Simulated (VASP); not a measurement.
AgCl (rock salt), at 0.96 of the tabulated volume:

```xyz
2
Lattice="0.0000 2.7375 2.7375 2.7375 0.0000 2.7375 2.7375 2.7375 0.0000" Properties=species:S:1:pos:R:3 pbc="T T T"
Ag     0.0000     0.0000     0.0000
Cl     2.7375     2.7375     2.7375
```

The lowest empty band near Γ, direction [110], from PBE with spin-orbit coupling in VASP (PAW); its two spin partners are averaged. The gap over the points computed is 0.86 eV, and the next band on that side lies 9.91 eV away at the edge.

Run with 400 eV cut-off, 9×9×9 Γ-centred mesh, Gaussian smearing of 0.050 eV, potentials Ag Cl.

```csv
distance from the edge in k (1/Å),distance in energy (meV)
0.018,4.6
0.025,8.9
0.035,17.5
0.050,35.6
0.070,69.3
```

**Question.** Fit E(1 + αE) = ħ²k²/2m* (ħ²/2m0 = 3.810 eV Å²) and predict the row at 0.095 1/Å.

**Answer.** The rows don't resolve α, so a parabola serves: the electron mass is m* = 0.269 m0, and so 127.9 meV. The run gave 126.0 meV, -1.9 meV from the fit.

Left out are points under 3 meV from the edge, since the levels carry 0.1 meV, and points farther than half the way to the next band.

The compound is AgCl in the rock salt structure. The cell was not relaxed at this level.
